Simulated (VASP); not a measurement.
These are PBE GGA with D3 dispersion (Becke-Johnson damping), VASP's PBE PAW potentials (set 64) (plane waves; VASP) values and carry that method's errors.

A VASP calculation is set up with these files.

**INCAR**
```
! general
SYSTEM =C on Ti
PREC   =Normal
ENCUT  =450
LREAL  =Auto
LASPH  =.TRUE.
SYMPREC=1E-4

! electronic loop
EDIFF  =1E-5
NELM   =100
NELMIN =4
ALGO   =Normal
LMAXMIX=4

! smearing
ISMEAR =1
SIGMA  =0.1

! functional
GGA    =PE
IVDW   =12

! ions
IBRION =2
NSW    =120
ISIF   =2
EDIFFG =-0.03

! output
LWAVE  =.TRUE.
LCHARG =.FALSE.

! other
LDIPOL =.TRUE.
IDIPOL =3
DIPOL  =0.5 0.5 0.5
```

### POSCAR
```
C on Ti
1
    4.9200000000     0.0000000000     0.0000000000
   -2.4600000000     4.2608450000     0.0000000000
    0.0000000000     0.0000000000    24.9200000000
Ti C
12 8
Direct
  0.3364207564   0.0030877564   0.3102603745
  0.3355503248   0.0022173248   0.4969801898
  0.3337097683   0.3333330000   0.4058262806
  0.3366446760   0.3333330000   0.5937649473
  0.6666670000   0.6635792436   0.3102603745
  0.6666670000   0.6644496752   0.4969801898
  0.6666670000   0.0003767683   0.4058262806
  0.6666670000   0.0033116760   0.5937649473
  0.9969122436   0.3333330000   0.3102603745
  0.9977826752   0.3333330000   0.4969801898
  0.9996232317   0.6662902317   0.4058262806
  0.9966883240   0.6633553240   0.5937649473
  0.4979801148   0.5026101857   0.6837763904
  0.3333330000   0.6666670000   0.6854551404
  0.4973898143   0.9953699291   0.6837763904
  0.3287029291   0.1640568143   0.6837763904
  0.0046300709   0.5020198852   0.6837763904
  0.8353528852   0.6712970709   0.6837763904
  0.0000000000   1.0000000000   0.6854551404
  0.8359431857   0.1646471148   0.6837763904
```

File KPOINTS:
```
Automatic mesh
0
Gamma
6 6 1
0 0 0
```

POTCAR, in this order: Ti C (PBE.64 set). Program: vasp_std.

Output of the run:

OUTCAR:
```
 ion  position               nearest neighbor table
   1  0.336  0.003  0.310-   9 2.81   5 2.81   9 2.85   5 2.85   5 2.85   9 2.85   3 2.89   7 2.89
                            11 2.90
   2  0.336  0.002  0.497-   3 2.80   7 2.80  11 2.81  10 2.82   6 2.82  10 2.85   6 2.85   6 2.85
                            10 2.85   4 2.91   8 2.91  12 2.93
   3  0.334  0.333  0.406-   2 2.80   6 2.80  10 2.81   7 2.84  11 2.84   7 2.84  11 2.84  11 2.84
                             7 2.84   1 2.89   5 2.89   9 2.90
   4  0.337  0.333  0.594-  16 2.39  13 2.39   8 2.81  12 2.81   8 2.85  12 2.85  12 2.85   8 2.85
                             2 2.91   6 2.91  10 2.93
   5  0.667  0.664  0.310-   9 2.81   1 2.81   1 2.85   9 2.85   9 2.85   1 2.85  11 2.89   3 2.89
                             7 2.90
   6  0.667  0.664  0.497-  11 2.80   3 2.80   7 2.81  10 2.82   2 2.82   2 2.85  10 2.85  10 2.85
                             2 2.85  12 2.91   4 2.91   8 2.93
   7  0.667  0.000  0.406-  10 2.80   2 2.80   6 2.81   3 2.84  11 2.84   3 2.84  11 2.84  11 2.84
                             3 2.84   9 2.89   1 2.89   5 2.90
   8  0.667  0.003  0.594-  20 2.39  15 2.39   4 2.81  12 2.81   4 2.85  12 2.85  12 2.85   4 2.85
                            10 2.91   2 2.91   6 2.93
   9  0.997  0.333  0.310-   1 2.81   5 2.81   1 2.85   5 2.85   5 2.85   1 2.85   7 2.89  11 2.89
                             3 2.90
  10  0.998  0.333  0.497-   7 2.80  11 2.80   3 2.81   2 2.82   6 2.82   2 2.85   6 2.85   6 2.85
                             2 2.85   8 2.91  12 2.91   4 2.93
  11  1.000  0.666  0.406-   6 2.80  10 2.80   2 2.81   3 2.84   7 2.84   7 2.84   3 2.84   3 2.84
                             7 2.84   5 2.89   9 2.89   1 2.90
  12  0.997  0.663  0.594-  18 2.39  17 2.39   4 2.81   8 2.81   8 2.85   4 2.85   4 2.85   8 2.85
                             6 2.91  10 2.91   2 2.93
  13  0.498  0.503  0.684-  14 1.40  18 1.44  16 1.44   4 2.39
  14  0.333  0.667  0.685-  15 1.40  17 1.40  13 1.40
  15  0.497  0.995  0.684-  14 1.40  16 1.44  20 1.44   8 2.39
  16  0.329  0.164  0.684-  19 1.40  15 1.44  13 1.44   4 2.39
  17  0.005  0.502  0.684-  14 1.40  20 1.44  18 1.44  12 2.39
  18  0.835  0.671  0.684-  19 1.40  13 1.44  17 1.44  12 2.39
  19  0.000  0.000  0.685-  16 1.40  18 1.40  20 1.40
  20  0.836  0.165  0.684-  19 1.40  17 1.44  15 1.44   8 2.39
  LATTYP: Found a hexagonal cell.
 ALAT       =     4.9200000000
 C/A-ratio  =     5.0650406504
 Subroutine PRICEL returns:
 Original cell was already a primitive cell.
 Subroutine GETGRP returns: Found  6 space group operations
The static configuration has the point symmetry C_3 .
...
```

File OSZICAR:
```
...
DAV:   8    -0.162831528686E+03    0.15270E-04   -0.19640E-04  1121   0.579E-02    0.229E-02
DAV:   9    -0.162831517037E+03    0.11649E-04   -0.22078E-05   580   0.336E-02    0.738E-03
DAV:  10    -0.162831518080E+03   -0.10429E-05   -0.13690E-05   556   0.115E-02
  27 F= -.17036586E+03 E0= -.17036847E+03  d E =-.114403E-01
       N       E                     dE             d eps       ncg     rms          rms(c)
DAV:   1    -0.162830963103E+03    0.55393E-03   -0.56034E-03   732   0.310E-01    0.193E-02
DAV:   2    -0.162832150649E+03   -0.11875E-02   -0.16526E-03  1132   0.242E-01    0.229E-01
DAV:   3    -0.162830966567E+03    0.11841E-02   -0.15230E-03  1092   0.216E-01    0.207E-02
DAV:   4    -0.162830967214E+03   -0.64674E-06   -0.74176E-05   860   0.353E-02
  28 F= -.17036587E+03 E0= -.17036851E+03  d E =-.114496E-01
       N       E                     dE             d eps       ncg     rms          rms(c)
DAV:   1    -0.162827820497E+03    0.31461E-02   -0.16643E-01   720   0.169E+00    0.112E-01
DAV:   2    -0.162872023834E+03   -0.44203E-01   -0.60058E-02  1164   0.142E+00    0.143E+00
DAV:   3    -0.162827781845E+03    0.44242E-01   -0.50429E-02  1244   0.128E+00    0.105E-01
DAV:   4    -0.162827918278E+03   -0.13643E-03   -0.28382E-03   988   0.197E-01    0.956E-02
DAV:   5    -0.162827825019E+03    0.93258E-04   -0.55343E-04  1012   0.113E-01    0.506E-02
DAV:   6    -0.162827910212E+03   -0.85193E-04   -0.76020E-04  1033   0.108E-01    0.791E-02
DAV:   7    -0.162827801972E+03    0.10824E-03   -0.73469E-04   956   0.101E-01    0.170E-02
DAV:   8    -0.162827798563E+03    0.34092E-05   -0.22048E-05   593   0.251E-02
  29 F= -.17036574E+03 E0= -.17036837E+03  d E =-.113198E-01
       N       E                     dE             d eps       ncg     rms          rms(c)
DAV:   1    -0.162830343114E+03   -0.25411E-02   -0.10490E-01   726   0.134E+00    0.869E-02
DAV:   2    -0.162855835454E+03   -0.25492E-01   -0.35930E-02  1140   0.111E+00    0.103E+00
DAV:   3    -0.162830416740E+03    0.25419E-01   -0.31787E-02  1244   0.996E-01    0.955E-02
DAV:   4    -0.162830380957E+03    0.35783E-04   -0.16252E-03   956   0.162E-01    0.639E-02
DAV:   5    -0.162830350473E+03    0.30484E-04   -0.23967E-04   964   0.721E-02    0.367E-02
DAV:   6    -0.162830390432E+03   -0.39959E-04   -0.32888E-04  1028   0.708E-02    0.555E-02
DAV:   7    -0.162830337686E+03    0.52746E-04   -0.33987E-04   964   0.704E-02    0.119E-02
DAV:   8    -0.162830335842E+03    0.18446E-05   -0.12747E-05   564   0.213E-02
  30 F= -.17036587E+03 E0= -.17036848E+03  d E =-.114452E-01
       N       E                     dE             d eps       ncg     rms          rms(c)
DAV:   1    -0.162829778656E+03    0.55903E-03   -0.75686E-02   720   0.114E+00    0.666E-02
DAV:   2    -0.162841685077E+03   -0.11906E-01   -0.16430E-02  1156   0.810E-01    0.711E-01
DAV:   3    -0.162829875695E+03    0.11809E-01   -0.14055E-02  1260   0.682E-01    0.828E-02
DAV:   4    -0.162829869496E+03    0.61986E-05   -0.93547E-04   996   0.102E-01    0.551E-02
DAV:   5    -0.162829832734E+03    0.36763E-04   -0.21618E-04  1020   0.762E-02    0.389E-02
DAV:   6    -0.162829851885E+03   -0.19151E-04   -0.38002E-04   980   0.780E-02    0.475E-02
DAV:   7    -0.162829813504E+03    0.38380E-04   -0.20888E-04   956   0.613E-02    0.779E-03
DAV:   8    -0.162829812671E+03    0.83351E-06   -0.84628E-06   524   0.183E-02
  31 F= -.17036647E+03 E0= -.17036912E+03  d E =-.605365E-03
       N       E                     dE             d eps       ncg     rms          rms(c)
DAV:   1    -0.162829354496E+03    0.45901E-03   -0.15935E-02   732   0.522E-01    0.305E-02
DAV:   2    -0.162831760534E+03   -0.24060E-02   -0.33069E-03  1156   0.364E-01    0.318E-01
DAV:   3    -0.162829373749E+03    0.23868E-02   -0.28822E-03  1156   0.307E-01    0.356E-02
DAV:   4    -0.162829375047E+03   -0.12986E-05   -0.18641E-04   972   0.453E-02    0.247E-02
DAV:   5    -0.162829367917E+03    0.71303E-05   -0.45761E-05   804   0.359E-02
  32 F= -.17036655E+03 E0= -.17036924E+03  d E =-.677622E-03
       N       E                     dE             d eps       ncg     rms          rms(c)
DAV:   1    -0.162829749053E+03   -0.37401E-03   -0.25208E-02   726   0.649E-01    0.573E-02
DAV:   2    -0.162835315225E+03   -0.55662E-02   -0.87957E-03  1100   0.580E-01    0.469E-01
DAV:   3    -0.162830104465E+03    0.52108E-02   -0.77210E-03  1212   0.511E-01    0.147E-01
DAV:   4    -0.162829729020E+03    0.37545E-03   -0.12310E-03  1004   0.131E-01    0.419E-02
DAV:   5    -0.162829715857E+03    0.13162E-04   -0.63446E-05   852   0.400E-02    0.263E-02
DAV:   6    -0.162829722967E+03   -0.71098E-05   -0.83447E-05   908   0.369E-02
  33 F= -.17036706E+03 E0= -.17036971E+03  d E =-.510144E-03
       N       E                     dE             d eps       ncg     rms          rms(c)
DAV:   1    -0.162830386153E+03   -0.67030E-03   -0.22667E-01   714   0.194E+00    0.164E-01
DAV:   2    -0.162883203788E+03   -0.52818E-01   -0.85827E-02  1116   0.180E+00    0.142E+00
DAV:   3    -0.162833662376E+03    0.49541E-01   -0.68693E-02  1212   0.155E+00    0.442E-01
DAV:   4    -0.162830236392E+03    0.34260E-02   -0.11723E-02  1060   0.395E-01    0.123E-01
DAV:   5    -0.162830163756E+03    0.72636E-04   -0.10941E-03   993   0.146E-01    0.955E-02
DAV:   6    -0.162830142523E+03    0.21234E-04   -0.90878E-04  1020   0.119E-01    0.768E-02
DAV:   7    -0.162830081296E+03    0.61227E-04   -0.28114E-04  1036   0.790E-02    0.229E-02
DAV:   8    -0.162830070625E+03    0.10671E-04   -0.28963E-05   689   0.326E-02    0.545E-03
DAV:   9    -0.162830070653E+03   -0.27673E-07   -0.78842E-06   465   0.122E-02
  34 F= -.17036787E+03 E0= -.17037054E+03  d E =-.132931E-02
       N       E                     dE             d eps       ncg     rms          rms(c)
DAV:   1    -0.162829999129E+03    0.71496E-04   -0.20389E-02   726   0.582E-01    0.467E-02
DAV:   2    -0.162833369416E+03   -0.33703E-02   -0.57161E-03  1116   0.473E-01    0.362E-01
DAV:   3    -0.162830294168E+03    0.30752E-02   -0.50729E-03  1148   0.412E-01    0.132E-01
DAV:   4    -0.162829992345E+03    0.30182E-03   -0.92367E-04   988   0.111E-01    0.360E-02
DAV:   5    -0.162829986127E+03    0.62178E-05   -0.80701E-05   921   0.399E-02
  35 F= -.17036793E+03 E0= -.17037062E+03  d E =-.138777E-02
       N       E                     dE             d eps       ncg     rms          rms(c)
DAV:   1    -0.162830497233E+03   -0.50489E-03   -0.40658E-02   720   0.833E-01    0.737E-02
DAV:   2    -0.162833454033E+03   -0.29568E-02   -0.71309E-03  1092   0.510E-01    0.333E-01
DAV:   3    -0.162831455616E+03    0.19984E-02   -0.65152E-03  1228   0.473E-01    0.226E-01
DAV:   4    -0.162830480919E+03    0.97470E-03   -0.19827E-03   993   0.180E-01    0.522E-02
DAV:   5    -0.162830465234E+03    0.15686E-04   -0.20700E-04  1041   0.667E-02    0.354E-02
DAV:   6    -0.162830503268E+03   -0.38034E-04   -0.58949E-04   969   0.941E-02    0.549E-02
DAV:   7    -0.162830447062E+03    0.56206E-04   -0.30062E-04   966   0.725E-02    0.973E-03
DAV:   8    -0.162830445947E+03    0.11151E-05   -0.11180E-05   529   0.231E-02
  36 F= -.17036802E+03 E0= -.17037067E+03  d E =-.845072E-04
       N       E                     dE             d eps       ncg     rms          rms(c)
DAV:   1    -0.162830360983E+03    0.86079E-04   -0.53025E-03   714   0.300E-01    0.250E-02
DAV:   2    -0.162830981144E+03   -0.62016E-03   -0.12324E-03  1100   0.215E-01    0.154E-01
DAV:   3    -0.162830471002E+03    0.51014E-03   -0.11671E-03  1084   0.196E-01    0.784E-02
DAV:   4    -0.162830359426E+03    0.11158E-03   -0.27868E-04   948   0.637E-02    0.178E-02
DAV:   5    -0.162830357593E+03    0.18329E-05   -0.30424E-05   753   0.260E-02
  37 F= -.17036807E+03 E0= -.17037071E+03  d E =-.132169E-03
```

**OUTCAR**
```
------------------------ aborting loop because EDIFF is reached ----------------------------------------
 Edisp (eV)   -7.53771
  FORCE on cell =-STRESS in cart. coord.  units (eV):
  Direction    XX          YY          ZZ          XY          YZ          ZX
  --------------------------------------------------------------------------------------
  Total      10.02926    10.02926     0.40068     0.00000     0.00000    -0.00000
  in kB      30.75890    30.75890     1.22885     0.00000     0.00000    -0.00000
  external pressure =       20.92 kB  Pullay stress =        0.00 kB
  volume of cell :      522.41
      direct lattice vectors                 reciprocal lattice vectors
     4.920000000  0.000000000  0.000000000     0.203252033  0.117347615  0.000000000
    -2.460000000  4.260845000  0.000000000     0.000000000  0.234695231  0.000000000
     0.000000000  0.000000000 24.920000000     0.000000000  0.000000000  0.040128411
 POSITION                                       TOTAL-FORCE (eV/Angst)
 -----------------------------------------------------------------------------------
      1.64176      0.00306      7.97794         0.000361      0.000626     -0.014289
      1.64067      0.00116     12.48719         0.002998      0.005192      0.007894
      0.81843      1.42028     10.15243         0.005239     -0.000000     -0.019965
      0.78248      1.42028     14.77483        -0.003291     -0.000000      0.001247
      1.64177      2.83751      7.97794         0.000361     -0.000626     -0.014289
      1.64067      2.83940     12.48719         0.002998     -0.005192      0.007894
      0.82079      4.25949     10.15243        -0.002619      0.004537     -0.019965
      0.83876      4.22835     14.77483         0.001645     -0.002850      0.001247
      4.09647      1.42028      7.97794        -0.000722     -0.000000     -0.014289
      4.09866      1.42028     12.48719        -0.005995     -0.000000      0.007894
     -1.63922      2.84192     10.15243        -0.002619     -0.004537     -0.019965
     -1.62124      2.87306     14.77483         0.001645      0.002850      0.001247
      1.23168      2.12009     16.95267        -0.004087     -0.019729      0.013784
     -0.00000      2.84056     16.79344         0.000000     -0.000000     -0.003682
      2.46810      0.00662     16.95267         0.019130      0.006325      0.013784
      1.23168      0.72047     16.95267        -0.004087      0.019729      0.013784
      3.68022      2.13413     16.95267        -0.015043      0.013404      0.013784
      2.46810      2.83395     16.95267         0.019130     -0.006325      0.013784
     -0.00000      0.00000     16.79344         0.000000     -0.000000     -0.003682
      3.68021      0.70643     16.95267        -0.015043     -0.013404      0.013784
 -----------------------------------------------------------------------------------
    total drift:                                0.001902     -0.001099      0.000096
  FREE ENERGIE OF THE ION-ELECTRON SYSTEM (eV)
  ---------------------------------------------------
  free  energy   TOTEN  =      -170.3680654403 eV

  energy  without entropy=     -170.3760094767  energy(sigma->0) =     -170.37071345

 reached required accuracy - stopping structural energy minimisation
```
(Selected blocks of OUTCAR.)

File CONTCAR:
```
C on Ti
   1.00000000000000
     4.9199999999999999    0.0000000000000000    0.0000000000000000
    -2.4600000000000000    4.2608449999999998    0.0000000000000000
     0.0000000000000000    0.0000000000000000   24.9200000000000017
  Ti              C
    12     8
Direct
     0.3340507905204229    0.0007177905204195    0.3201419745368713
     0.3336053934904820    0.0002723934904792    0.5010912764817310
     0.3330142173383037    0.3333330000000032    0.4074007215281241
     0.3257069137272838    0.3333330000000032    0.5928905251157592
     0.6666669999999968    0.6659492094795774    0.3201419745368713
     0.6666669999999968    0.6663946065095178    0.5010912764817310
     0.6666669999999968    0.9996812173383073    0.4074007215281241
     0.6666669999999968    0.9923739137272874    0.5928905251157592
     0.9992822094795805    0.3333330000000032    0.3201419745368713
     0.9997276065095212    0.3333330000000032    0.5010912764817310
     0.0003187826616928    0.6669857826616966    0.4074007215281241
     0.0076260862727126    0.6742930862727166    0.5928905251157592
     0.4991294115813177    0.4975759435949808    0.6802836704658191
     0.3333330000000032    0.6666669999999968    0.6738942420088131
     0.5024240564050191    0.0015534679863368    0.6802836704658191
     0.3348864679863329    0.1690910564050161    0.6802836704658191
     0.9984465320136634    0.5008705884186824    0.6802836704658191
     0.8342035884186854    0.6651135320136673    0.6802836704658191
     0.0000000000000000    0.0000000000000000    0.6738942420088131
     0.8309089435949841    0.1657964115813143    0.6802836704658191
```

Only the atoms were relaxed: ISIF = 2 holds the cell fixed, so the in-plane stress remains.

The cell is a graphene sheet on a four-layer hcp Ti slab, with vacuum. The Ti is compressed in plane to fit graphene's lattice, so this is a strained model of the contact.
